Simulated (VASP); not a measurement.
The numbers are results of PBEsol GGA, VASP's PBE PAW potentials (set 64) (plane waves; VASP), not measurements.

The input files of a VASP run:

### KPOINTS
```
Automatic
0
Gamma
  4 6 6
0 0 0
```

INCAR:
```
# general
SYSTEM             =GaP
PREC               =Accurate
ENCUT              =500   # plane-wave cut-off (eV)
LREAL              =.FALSE.
LASPH              =.TRUE.

# electronic loop
EDIFF              =1E-6
NELM               =100   # most electronic steps
ALGO               =Normal
LMAXMIX            =4   # l cut-off of mixed one-centre charges

# smearing
ISMEAR             =0
SIGMA              =0.05   # width (eV)

# functional
GGA                =PS

# ions
IBRION             =2
NSW                =30
ISIF               =3   # ions, shape and volume
EDIFFG             =-0.01   # ionic stop

# output
LWAVE              =.FALSE.
LCHARG             =.FALSE.

# other
LATTICE_CONSTRAINTS=.FALSE. .FALSE. .TRUE.
```

File POSCAR:
```
GaP
1
    5.3101782864     0.0000000000     0.0000000000
    0.0000000000     3.7700709637     0.0000000000
    0.0000000000     0.0000000000     3.8963634401
Ga P
2 2
Direct
  0.0026550550   0.0000000000   0.0000000000
  0.5026550550   0.5000000000   0.5000000000
  0.2473449450   0.0000000000   0.5000000000
  0.7473449450   0.5000000000   0.0000000000
```

POTCAR, in this order: Ga_d P (PBE.64 set). Program: vasp_std.

Output

File OUTCAR:
```
 ion  position               nearest neighbor table
   1  0.003  0.000  0.000-   4 2.32   4 2.32   3 2.34   3 2.34
   2  0.503  0.500  0.500-   3 2.32   3 2.32   4 2.34   4 2.34
   3  0.247  0.000  0.500-   2 2.32   2 2.32   1 2.34   1 2.34
   4  0.747  0.500  0.000-   1 2.32   1 2.32   2 2.34   2 2.34
  LATTYP: Found a simple orthorhombic cell.
 ALAT       =     3.7700709637
 B/A-ratio  =     1.0334987001
 C/A-ratio  =     1.4085088418
 Subroutine PRICEL returns following result:
  LATTYP: Found a body centered orthorhombic cell.
 ALAT       =     3.7700709637
 B/A-ratio  =     1.0334987001
 C/A-ratio  =     1.4085088418
 Subroutine GETGRP returns: Found  4 space group operations
The static configuration has the point symmetry C_2v.
The dynamic configuration has the point symmetry C_2v.
 Subroutine INISYM returns: Found  4 space group operations
 Subroutine IBZKPT returns following result:
 Found     48 irreducible k-points:

 Following reciprocal coordinates:
            Coordinates               Weight
  0.000000  0.000000  0.000000      1.000000
  0.250000  0.000000  0.000000      2.000000
  0.500000  0.000000  0.000000      1.000000
  0.000000  0.166667  0.000000      2.000000
  0.250000  0.166667  0.000000      4.000000
  0.500000  0.166667  0.000000      2.000000
  0.000000  0.333333  0.000000      2.000000
  0.250000  0.333333  0.000000      4.000000
  0.500000  0.333333  0.000000      2.000000
  0.000000  0.500000  0.000000      1.000000
  0.250000  0.500000  0.000000      2.000000
  0.500000  0.500000  0.000000      1.000000
  0.000000  0.000000  0.166667      2.000000
  0.250000  0.000000  0.166667      4.000000
  0.500000  0.000000  0.166667      2.000000
  0.000000  0.166667  0.166667      4.000000
  0.250000  0.166667  0.166667      8.000000
  0.500000  0.166667  0.166667      4.000000
  0.000000  0.333333  0.166667      4.000000
  0.250000  0.333333  0.166667      8.000000
  0.500000  0.333333  0.166667      4.000000
  0.000000  0.500000  0.166667      2.000000
  0.250000  0.500000  0.166667      4.000000
  0.500000  0.500000  0.166667      2.000000
  0.000000  0.000000  0.333333      2.000000
  0.250000  0.000000  0.333333      4.000000
  0.500000  0.000000  0.333333      2.000000
  0.000000  0.166667  0.333333      4.000000
  0.250000  0.166667  0.333333      8.000000
  0.500000  0.166667  0.333333      4.000000
  0.000000  0.333333  0.333333      4.000000
  0.250000  0.333333  0.333333      8.000000
  0.500000  0.333333  0.333333      4.000000
  0.000000  0.500000  0.333333      2.000000
  0.250000  0.500000  0.333333      4.000000
  0.500000  0.500000  0.333333      2.000000
  0.000000  0.000000  0.500000      1.000000
  0.250000  0.000000  0.500000      2.000000
  0.500000  0.000000  0.500000      1.000000
  0.000000  0.166667  0.500000      2.000000
   k-points           NKPTS =     48   k-points in BZ     NKDIM =     48   number of bands    NBANDS=     22
   number of dos      NEDOS =    301   number of ions     NIONS =      4
   total plane-waves  NPLWV =  31360
   dimension x,y,z NGX =    40 NGY =   28 NGZ =   28
   dimension x,y,z NGXF=    80 NGYF=   56 NGZF=   56
   ions per type =               2   2
   PREC   = accura    normal or accurate (medium, high low for compatibility)
   ISTART =      0    job   : 0-new  1-cont  2-samecut
   ICHARG =      2    charge: 1-file 2-atom 10-const
   ISPIN  =      1    spin polarized calculation?
   LNONCOLLINEAR =      F non collinear calculations
   LSORBIT =      F    spin-orbit coupling
...
```

### OSZICAR
```
       N       E                     dE             d eps       ncg     rms          rms(c)
DAV:   1     0.229698075245E+03    0.22970E+03   -0.17541E+04  2164   0.238E+03
DAV:   2     0.439871755383E+01   -0.22530E+03   -0.22060E+03  2328   0.468E+02
DAV:   3    -0.196000564052E+02   -0.23999E+02   -0.23643E+02  2484   0.126E+02
DAV:   4    -0.203836022667E+02   -0.78355E+00   -0.78247E+00  2760   0.236E+01
DAV:   5    -0.203983162253E+02   -0.14714E-01   -0.14707E-01  2590   0.298E+00    0.613E+00
DAV:   6    -0.198796358313E+02    0.51868E+00   -0.10231E+00  3024   0.173E+01    0.371E+00
DAV:   7    -0.197974332269E+02    0.82203E-01   -0.42533E-01  2474   0.421E+00    0.140E+00
DAV:   8    -0.197935566854E+02    0.38765E-02   -0.73952E-02  2636   0.403E+00    0.284E-01
DAV:   9    -0.197932027150E+02    0.35397E-03   -0.95200E-03  2600   0.199E+00    0.772E-02
DAV:  10    -0.197932166102E+02   -0.13895E-04   -0.10904E-03  2716   0.385E-01    0.391E-02
DAV:  11    -0.197932763597E+02   -0.59750E-04   -0.24514E-04  2924   0.154E-01    0.259E-02
DAV:  12    -0.197932712265E+02    0.51332E-05   -0.38404E-05  2438   0.601E-02    0.210E-02
DAV:  13    -0.197932713044E+02   -0.77913E-07   -0.94601E-07  1708   0.976E-03
   1 F= -.19793271E+02 E0= -.19793271E+02  d E =-.197933E+02
```

OUTCAR:
```
------------------------ aborting loop because EDIFF is reached ----------------------------------------
  FORCE on cell =-STRESS in cart. coord.  units (eV):
  Direction    XX          YY          ZZ          XY          YZ          ZX
  --------------------------------------------------------------------------------------
  Total        1.6788076      2.1633993     -0.0196199      0.0000000      0.0000000      0.0000000
  in kB       34.4820777     44.4354089     -0.4029848      0.0000000      0.0000000      0.0000000
  external PRESSURE =      26.1715006 kB  Pullay stress =       0.0000000 kB
  volume of cell :       78.00
      direct lattice vectors                 reciprocal lattice vectors
     5.310178286  0.000000000  0.000000000     0.188317594  0.000000000  0.000000000
     0.000000000  3.770070964  0.000000000     0.000000000  0.265246997  0.000000000
     0.000000000  0.000000000  3.896363440     0.000000000  0.000000000  0.256649570
  FREE ENERGIE OF THE ION-ELECTRON SYSTEM (eV)
  ---------------------------------------------------
  free  energy   TOTEN  =       -19.7932713044 eV

  energy  without entropy=      -19.7932713044  energy(sigma->0) =      -19.79327130

 reached required accuracy - stopping structural energy minimisation
```
(Selected blocks of OUTCAR.)

The compound is GaP in the zinc blende structure. This cell is a periodic bulk model, without vacuum, of a (110) film compressed in plane by roughly 2 % along x and y, with only the length along z free to relax. The two in-plane strains aren't quite equal: the ratio of the x to the y length is 1.4085, where equally strained cubic GaP would keep √2.
